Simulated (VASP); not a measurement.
Computed with PBE GGA, VASP's PBE PAW potentials (set 64) (plane waves; VASP).

Input for VASP

**KPOINTS**
```
kpoints
0
Gamma
7 7 7
0 0 0
```

File POSCAR:
```
CdGeAs2
1.0
 -3.5289532943   3.5289532943   2.7022761557
  3.5289532943  -3.5289532943   2.7022761557
  3.5289532943   3.5289532943  -2.7022761557
Cd Ge As
2 2 4
direct
  0.0000000000   0.0000000000   0.0000000000
  0.7500000000   0.2500000000   0.5000000000
  0.5000000000   0.5000000000   0.0000000000
  0.2500000000   0.7500000000   0.5000000000
  0.8750000000   0.8845697314   0.5095697314
  0.1154302686   0.6250000000   0.9904302686
  0.3750000000   0.3654302686   0.4904302686
  0.6345697314   0.1250000000   0.0095697314
```

INCAR:
```
# general
SYSTEM  = CdGeAs2
PREC    = Accurate
ENCUT   = 500
LREAL   = .FALSE.   # projection in real space or not
LASPH   = .TRUE.

# electronic loop
EDIFF   = 1E-6   # SCF stop (eV)
NELM    = 100
ALGO    = Normal
LMAXMIX = 4   # l cut-off of mixed one-centre charges

# smearing
ISMEAR  = 1
SIGMA   = 0.1   # width (eV)

# functional
GGA     = PE   # PBE

# ions
IBRION  = 2
NSW     = 40
ISIF    = 3
EDIFFG  = -0.02
PSTRESS = 300   # kbar

# output
LWAVE   = .FALSE.
LCHARG  = .FALSE.
```

POTCAR, in this order: Cd Ge_d As (PBE.64 set). Program: vasp_std.

The resulting files:

**OSZICAR**
```
...
DAV:   7    -0.245078135339E+02    0.39484E-05   -0.50794E-05  3669   0.676E-02    0.158E-02
DAV:   8    -0.245078143590E+02   -0.82506E-06   -0.34690E-06  3274   0.191E-02
   3 F= -.55995421E+00 E0= -.55949618E+00  d E =-.239704E+00
       N       E                     dE             d eps       ncg     rms          rms(c)
DAV:   1    -0.251910283655E+02   -0.68321E+00   -0.11088E+01  3694   0.233E+01    0.271E+00
DAV:   2    -0.251069935244E+02    0.84035E-01   -0.83634E-01  4235   0.820E+00    0.200E+00
DAV:   3    -0.250881627136E+02    0.18831E-01   -0.53303E-02  4216   0.189E+00    0.143E+00
DAV:   4    -0.250787923561E+02    0.93704E-02   -0.13230E-02  4455   0.825E-01    0.139E-01
DAV:   5    -0.250783669860E+02    0.42537E-03   -0.23353E-03  4117   0.458E-01    0.857E-02
DAV:   6    -0.250783302036E+02    0.36782E-04   -0.32361E-04  3987   0.118E-01    0.546E-02
DAV:   7    -0.250783252153E+02    0.49883E-05   -0.41627E-05  4034   0.477E-02    0.197E-02
DAV:   8    -0.250783244709E+02    0.74437E-06   -0.11185E-05  3717   0.343E-02    0.410E-03
DAV:   9    -0.250783241575E+02    0.31346E-06   -0.25642E-06  2773   0.146E-02
   4 F= -.75105345E+00 E0= -.75002484E+00  d E =-.191099E+00
       N       E                     dE             d eps       ncg     rms          rms(c)
DAV:   1    -0.251935183473E+02   -0.11519E+00   -0.75685E-01  3656   0.597E+00    0.690E-01
DAV:   2    -0.251877980250E+02    0.57203E-02   -0.56350E-02  4267   0.214E+00    0.486E-01
DAV:   3    -0.251864915895E+02    0.13064E-02   -0.36435E-03  4241   0.500E-01    0.341E-01
DAV:   4    -0.251859034670E+02    0.58812E-03   -0.83400E-04  4638   0.203E-01    0.348E-02
DAV:   5    -0.251858764922E+02    0.26975E-04   -0.14957E-04  4164   0.116E-01    0.215E-02
DAV:   6    -0.251858733842E+02    0.31080E-05   -0.22421E-05  4044   0.325E-02    0.126E-02
DAV:   7    -0.251858727742E+02    0.61005E-06   -0.26976E-06  2861   0.138E-02
   5 F= -.75912307E+00 E0= -.75806014E+00  d E =-.199169E+00
       N       E                     dE             d eps       ncg     rms          rms(c)
DAV:   1    -0.252996651149E+02   -0.11379E+00   -0.57337E-01  3999   0.574E+00    0.925E-01
DAV:   2    -0.252850407403E+02    0.14624E-01   -0.35032E-02  4020   0.199E+00    0.462E-01
DAV:   3    -0.252801375225E+02    0.49032E-02   -0.67893E-03  4192   0.651E-01    0.224E-01
DAV:   4    -0.252795310607E+02    0.60646E-03   -0.18158E-03  4152   0.348E-01    0.563E-02
DAV:   5    -0.252795256061E+02    0.54545E-05   -0.27577E-04  3828   0.160E-01    0.357E-02
DAV:   6    -0.252795207111E+02    0.48950E-05   -0.40171E-05  4084   0.670E-02    0.869E-03
DAV:   7    -0.252795203932E+02    0.31794E-06   -0.27234E-06  2710   0.133E-02
   6 F= -.76314061E+00 E0= -.76230541E+00  d E =-.401754E-02
       N       E                     dE             d eps       ncg     rms          rms(c)
DAV:   1    -0.253197157906E+02   -0.40195E-01   -0.94777E-02  4013   0.232E+00    0.375E-01
DAV:   2    -0.253172978613E+02    0.24179E-02   -0.57306E-03  4015   0.833E-01    0.188E-01
DAV:   3    -0.253164848182E+02    0.81304E-03   -0.11895E-03  4185   0.290E-01    0.908E-02
DAV:   4    -0.253163828663E+02    0.10195E-03   -0.31408E-04  4216   0.141E-01    0.228E-02
DAV:   5    -0.253163816709E+02    0.11954E-05   -0.49027E-05  3831   0.692E-02    0.146E-02
DAV:   6    -0.253163803775E+02    0.12935E-05   -0.65935E-06  3610   0.267E-02    0.356E-03
DAV:   7    -0.253163802514E+02    0.12612E-06   -0.47599E-07  1942   0.683E-03
   7 F= -.76353746E+00 E0= -.76287328E+00  d E =-.441439E-02
       N       E                     dE             d eps       ncg     rms          rms(c)
DAV:   1    -0.252527068960E+02    0.63673E-01   -0.51783E-01  4050   0.561E+00    0.850E-01
DAV:   2    -0.252394829477E+02    0.13224E-01   -0.34989E-02  4025   0.212E+00    0.470E-01
DAV:   3    -0.252352551751E+02    0.42278E-02   -0.53000E-03  4489   0.601E-01    0.257E-01
DAV:   4    -0.252344825677E+02    0.77261E-03   -0.18893E-03  4231   0.356E-01    0.531E-02
DAV:   5    -0.252344884311E+02   -0.58634E-05   -0.33487E-04  3949   0.175E-01    0.356E-02
DAV:   6    -0.252344889159E+02   -0.48470E-06   -0.34869E-05  4013   0.657E-02    0.722E-03
DAV:   7    -0.252344892242E+02   -0.30836E-06   -0.16878E-06  2615   0.144E-02
   8 F= -.76574384E+00 E0= -.76539271E+00  d E =-.220638E-02
       N       E                     dE             d eps       ncg     rms          rms(c)
DAV:   1    -0.252302582633E+02    0.42307E-02   -0.13547E-03  4051   0.292E-01    0.434E-02
DAV:   2    -0.252302237157E+02    0.34548E-04   -0.90239E-05  4003   0.115E-01    0.241E-02
DAV:   3    -0.252302135280E+02    0.10188E-04   -0.14500E-05  4295   0.329E-02    0.133E-02
DAV:   4    -0.252302125411E+02    0.98686E-06   -0.52095E-06  3786   0.173E-02
   9 F= -.76575439E+00 E0= -.76540852E+00  d E =-.221694E-02
       N       E                     dE             d eps       ncg     rms          rms(c)
DAV:   1    -0.252218110446E+02    0.84025E-02   -0.53262E-03  4056   0.572E-01    0.864E-02
DAV:   2    -0.252216737396E+02    0.13730E-03   -0.35100E-04  4020   0.227E-01    0.483E-02
DAV:   3    -0.252216315348E+02    0.42205E-04   -0.58002E-05  4319   0.656E-02    0.264E-02
DAV:   4    -0.252216255851E+02    0.59497E-05   -0.20968E-05  4457   0.346E-02    0.539E-03
DAV:   5    -0.252216256754E+02   -0.90262E-07   -0.33396E-06  3113   0.173E-02
  10 F= -.76574477E+00 E0= -.76540416E+00  d E =-.220732E-02
       N       E                     dE             d eps       ncg     rms          rms(c)
DAV:   1    -0.252281638464E+02   -0.65383E-02   -0.29865E-03  4059   0.427E-01    0.650E-02
DAV:   2    -0.252280886997E+02    0.75147E-04   -0.19886E-04  4006   0.169E-01    0.361E-02
DAV:   3    -0.252280632385E+02    0.25461E-04   -0.31904E-05  4273   0.489E-02    0.198E-02
DAV:   4    -0.252280569631E+02    0.62754E-05   -0.11721E-05  4404   0.257E-02    0.398E-03
DAV:   5    -0.252280569475E+02    0.15596E-07   -0.18594E-06  2344   0.130E-02
  11 F= -.76575614E+00 E0= -.76541178E+00  d E =-.221868E-02
       N       E                     dE             d eps       ncg     rms          rms(c)
DAV:   1    -0.252262487250E+02    0.18082E-02   -0.23560E-04  4037   0.119E-01    0.182E-02
DAV:   2    -0.252262424648E+02    0.62601E-05   -0.15638E-05  4000   0.478E-02    0.102E-02
DAV:   3    -0.252262408307E+02    0.16341E-05   -0.23249E-06  2386   0.137E-02    0.568E-03
DAV:   4    -0.252262409412E+02   -0.11048E-06   -0.12531E-06  1957   0.868E-03
  12 F= -.76575519E+00 E0= -.76541234E+00  d E =-.221774E-02
       N       E                     dE             d eps       ncg     rms          rms(c)
DAV:   1    -0.252323280126E+02   -0.60872E-02   -0.61901E-03  3691   0.481E-01    0.690E-02
DAV:   2    -0.252322512049E+02    0.76808E-04   -0.36252E-04  4192   0.172E-01    0.434E-02
DAV:   3    -0.252322156981E+02    0.35507E-04   -0.46050E-05  4263   0.598E-02    0.191E-02
DAV:   4    -0.252322103572E+02    0.53409E-05   -0.15069E-05  4254   0.260E-02    0.463E-03
DAV:   5    -0.252322100824E+02    0.27479E-06   -0.15551E-06  2478   0.122E-02
  13 F= -.76592424E+00 E0= -.76558372E+00  d E =-.169049E-03
       N       E                     dE             d eps       ncg     rms          rms(c)
DAV:   1    -0.252421875187E+02   -0.99772E-02   -0.16829E-02  3691   0.791E-01    0.114E-01
DAV:   2    -0.252419771869E+02    0.21033E-03   -0.98099E-04  4186   0.280E-01    0.716E-02
DAV:   3    -0.252418810934E+02    0.96093E-04   -0.12572E-04  4242   0.979E-02    0.313E-02
DAV:   4    -0.252418681875E+02    0.12906E-04   -0.41242E-05  4275   0.434E-02    0.763E-03
DAV:   5    -0.252418677789E+02    0.40862E-06   -0.44591E-06  3348   0.200E-02
  14 F= -.76602882E+00 E0= -.76568749E+00  d E =-.273622E-03
```

**OUTCAR**
```
------------------------ aborting loop because EDIFF is reached ----------------------------------------
  FORCE on cell =-STRESS in cart. coord.  units (eV):
  Direction    XX          YY          ZZ          XY          YZ          ZX
  --------------------------------------------------------------------------------------
  Total       24.4502154     24.4502154     24.3633947      0.0000000     -0.0000000      0.0000000
  in kB      299.6859326    299.6859326    298.6217717      0.0000000     -0.0000000      0.0000000
  external PRESSURE =      -0.6687877 kB  Pullay stress =     300.0000000 kB
  volume of cell :      130.72
      direct lattice vectors                 reciprocal lattice vectors
    -3.489199466  3.489199466  2.684202823     0.000000000  0.143299346  0.186275044
     3.489199466 -3.489199466  2.684202823     0.143299346  0.000000000  0.186275044
     3.489199466  3.489199466 -2.684202823     0.143299346  0.143299346  0.000000000
 POSITION                                       TOTAL-FORCE (eV/Angst)
 -----------------------------------------------------------------------------------
      3.48920     -3.48920      2.68420         0.000000      0.000000     -0.000000
      0.00000      3.48920      1.34210         0.000000      0.000000      0.000000
      0.00000      0.00000      2.68420         0.000000      0.000000      0.000000
      3.48920      0.00000      1.34210        -0.000000      0.000000      0.000000
      1.67399      1.74460      3.35525        -0.009325      0.000000      0.000000
      1.74460     -1.67399      2.01315         0.000000      0.009325     -0.000000
      1.81521      1.74460      0.67105         0.009325      0.000000     -0.000000
      1.74460      5.16319     -0.67105         0.000000     -0.009325      0.000000
 -----------------------------------------------------------------------------------
    total drift:                                0.000002      0.000002     -0.000003
  FREE ENERGIE OF THE ION-ELECTRON SYSTEM (eV)
  ---------------------------------------------------
  free  energy   TOTEN  =       -25.2418677789 eV

  energy  without entropy=      -25.2408437891  energy(sigma->0) =      -25.24152645
  enthalpy is  TOTEN    =        -0.7660288164 eV   P V=       24.4758389624

 reached required accuracy - stopping structural energy minimisation
```
(Selected blocks of OUTCAR.)

### CONTCAR
```
CdGeAs2
   1.00000000000000
    -3.4891994657859362    3.4891994657859362    2.6842028233907915
     3.4891994657859362   -3.4891994657859362    2.6842028233907915
     3.4891994657859362    3.4891994657859362   -2.6842028233907915
  Cd              Ge              As
     2     2     4
Direct
     0.0000000000000000    1.0000000000000000    0.0000000000000000
     0.7500000000000000    0.2500000000000000    0.5000000000000000
     0.5000000000000000    0.5000000000000000    0.0000000000000000
     0.2500000000000000    0.7500000000000000    0.5000000000000000
     0.8750000000000000    0.8648814769071205    0.4898814769071206
     0.1351185230928792    0.6250000000000000    0.0101185230928792
     0.3750000000000000    0.3851185230928793    0.5101185230928794
     0.6148814769071205    0.1250000000000000    0.9898814769071206
```

Energy and stress use the plane-wave basis of the starting cell.

The compound is CdGeAs2 in a hypothetical, collapsed tetragonal structure (c/a about 0.77). It keeps the space group of chalcopyrite (I-42d), but no longer its tetrahedral network: Cd and Ge are also close neighbours. This run relaxes it under an external pressure of 30 GPa. Symmetry was kept, so distortions that lower it aren't found.
